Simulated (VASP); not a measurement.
VASP runs on P$_{2}$Ru (space group Pnnm) share one base input (LDA (Ceperley-Alder, Perdew-Zunger), plane waves, VASP's LDA PAW potentials (set 64)) and change the settings named in each case.

POSCAR:
```
P2Ru
11.5986720
  0.4330441451   0.0000000000   0.0000000000
  0.0000000000   0.5000000000   0.0000000000
  0.0000000000   0.0000000000   0.2455429380
P Ru
4 2
Direct
  0.3376800000   0.8738100000   0.5000000000
  0.6623200000   0.1261900000   0.5000000000
  0.8376800000   0.6261900000   0.0000000000
  0.1623200000   0.3738100000   0.0000000000
  0.5000000000   0.5000000000   0.5000000000
  0.0000000000   0.0000000000   0.0000000000
```

### INCAR
```
! general
SYSTEM =P2Ru
PREC   =Accurate
ENCUT  =300
LREAL  =.False.
LASPH  =.True.

! electronic loop
EDIFF  =1E-6
NELM   =100
ALGO   =Normal
LMAXMIX=4

! smearing
ISMEAR =-1
SIGMA  =0.01

! ions
ISIF   =2

! output
LWAVE  =.False.
LCHARG =.False.
```

**KPOINTS**
```
kpoints
0
gamma
  5 4 8
0 0 0
```

POTCAR, in this order: P Ru_pv (LDA.64 set). Program: vasp_std.

| change | E(σ→0) (eV/atom) | pressure (GPa) | −TS (eV) |
|---|---|---|---|
| base run | -8.2898 | 4.15 | 0.0000 |
| GGA = PS, POTCAR P Ru_pv (PBE.64 set) | -7.9118 | [?] | 0.0000 |
| GGA_COMPAT = .FALSE., LNONCOLLINEAR = .TRUE., LSORBIT = .TRUE., MAGMOM = 0.0 0.0 0.0 0.0 0.0 0.0 0.0 0.0 0.0 0.0 0.0 0.0 0.0 0.0 0.0 0.0 0.0 0.0, program vasp_ncl | -8.3335 | [?] | 0.0000 |
| KPOINTS 1×1×1 Γ-centred mesh | -7.7929 | 7.58 | -0.0277 |

Task: What belongs in the gaps?

Result: 
- GGA_COMPAT = .FALSE., LNONCOLLINEAR = .TRUE., LSORBIT = .TRUE., MAGMOM = 0.0 0.0 0.0 0.0 0.0 0.0 0.0 0.0 0.0 0.0 0.0 0.0 0.0 0.0 0.0 0.0 0.0 0.0, program vasp_ncl, pressure (GPa): 4.26
- GGA = PS, POTCAR P Ru_pv (PBE.64 set), pressure (GPa): 7.40

Energies of different potentials or functionals have different zeros.  At 300 eV the pressure can carry a Pulay error.

Left out are runs that ran out of time, are held back, or changed the cell or the kind of run, fixed moments of cells without a moment, rows past the twelfth, gaps on odd meshes, pressures of charged cells and columns that move by less than the noise.

The structure comes from a computed database's P2Ru entry; how it stands against other phases isn't given here. The cell was not relaxed at this level, its lattice was scaled by up to 2.5 %.
